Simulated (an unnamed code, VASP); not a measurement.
# MgBe in VASP and in the unnamed code

```
Be Mg
1.0
     3.07992    0.00000    0.00000
     0.00000    3.07992    0.00000
     0.00000    0.00000    3.07992
Be Mg
1 1
Direct
  0.50000 0.50000 0.50000
  0.00000 0.00000 0.00000
```

The cell was built by a generator and needn't be a form met in nature.

Alike in both runs: functional PBE; k mesh 6 × 6 × 6; no spin polarisation.

The unnamed code relaxed the structure, and its values are those at the end. VASP's run is a single point on that final structure, the one shown.

|  | VASP | unnamed code |
| --- | --- | --- |
| version | VASP 6.6.1 | unnamed code |
| potentials or method | VASP PAW PBE potentials, release 64 (Be, Mg) | PAW plane waves |
| plane-wave cutoff (eV) | 520 | 420 |
| occupations | fermi-dirac, width 0.1 eV | fermi-dirac |
| valence electrons in the cell | 4 | 12 |

VASP gave:

```
gap on the k mesh at the Fermi level (eV) : none
pressure (GPa)                            : -0.1
```

Problem. Estimate the unnamed code's values.

Solution. gap on the k mesh at the Fermi level (eV): none; pressure (GPa): 0.0.

A gap of «none» marks a metal or a gap that the smearing closes. The two sets of potentials don't hold the same shells in valence.

How long it took:

|  | VASP | unnamed code |
| --- | --- | --- |
| wall time | not given | 1.9 s |
| run on | 1 core | 1 thread |
| processor | AMD EPYC 9R45 (Zen 5) | Arm Neoverse V2 |
| launch command | `mpirun -np 1 vasp_std > vasp.out` | `dft run input.yaml --threads 1 --pin off --max-ram 2560MiB --backend cpu --events-out ev --progress --plain --runs-dir out` |

Each time is that of a single run on a host shared with other jobs, which can slow it. The unnamed code's time covers its whole relaxation, of 4 steps. The unnamed code was a development build.
